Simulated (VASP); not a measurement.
Consider the following.

```
CELL_PARAMETERS angstrom
      1.37246    -2.37717     0.00000
      1.37246     2.37717     0.00000
      0.00000     0.00000     4.39742
ATOMIC_POSITIONS crystal
  Tc 0.36066 0.69399 0.25000
  Tc 0.66667 0.33333 0.75000
```

Computed with PBE GGA, VASP's PBE PAW potentials (set 64) (plane waves; VASP). Run with 480 eV cut-off, 14×14×8 Γ-centred mesh, first-order Methfessel-Paxton smearing of 0.10 eV, potentials Tc_pv.

Give the force on each atom (eV/Å).

| atom | Fx | Fy | Fz |
|---|---|---|---|
| Tc1 | -0.238 | 0.022 | 0.000 |
| Tc2 | 0.238 | -0.022 | 0.000 |

Give the stress tensor in GPa (positive for a compressed cell).

```
1.09  1.68  0.00
1.68  0.86  0.00
0.00  0.00  1.14
```
The pressure is its mean diagonal, 1.03 GPa.

The compound is Tc in the hcp structure. This cell was strained or had an atom moved on purpose.
